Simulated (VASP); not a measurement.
OSZICAR of a VASP run on Li2Se (antifluorite):

File OSZICAR:
```
       N       E                     dE             d eps       ncg     rms          rms(c)
DAV:   1     0.371639945827E+02    0.37164E+02   -0.57163E+03   920   0.117E+03
DAV:   2    -0.498396074231E+01   -0.42148E+02   -0.40035E+02  1144   0.187E+02
DAV:   3    -0.110649561548E+02   -0.60810E+01   -0.60665E+01  1696   0.539E+01
DAV:   4    -0.112977496496E+02   -0.23279E+00   -0.23256E+00  1310   0.124E+01
DAV:   5    -0.113022535759E+02   -0.45039E-02   -0.45032E-02  1464   0.157E+00    0.273E+00
DAV:   6    -0.111191959092E+02    0.18306E+00   -0.33796E-01  1006   0.256E+00    0.169E+00
DAV:   7    -0.111057683425E+02    0.13428E-01   -0.15903E-01  1284   0.193E+00    0.729E-01
DAV:   8    -0.111140799541E+02   -0.83116E-02   -0.22357E-02  1112   0.103E+00    0.203E-01
DAV:   9    -0.111141912573E+02   -0.11130E-03   -0.15788E-03  1368   0.235E-01    0.100E-01
DAV:  10    -0.111145543855E+02   -0.36313E-03   -0.67998E-04  1008   0.162E-01    0.411E-02
DAV:  11    -0.111145588147E+02   -0.44292E-05   -0.42383E-05  1242   0.455E-02    0.726E-03
DAV:  12    -0.111145630612E+02   -0.42465E-05   -0.98431E-06  1032   0.207E-02    0.123E-03
DAV:  13    -0.111145630254E+02    0.35785E-07   -0.13443E-07  1016   0.318E-03
   1 F= -.11114563E+02 E0= -.11114563E+02  d E =-.105512E-12
```

Q: Which electronic solver shows in the log?

A: It is blocked Davidson (ALGO = Normal, or the opening steps of other solvers). The INCAR had ALGO = Normal.

Q: Can the final energy be trusted as converged?

A: Self-consistency was reached. It stopped with EDIFF = 1E-6, NELM = 100 (PBE GGA, plane waves, VASP's PBE PAW potentials (set 64)).

The compound is Li2Se in the antifluorite structure. The cell was not relaxed at this level, atoms are displaced from their ideal sites.
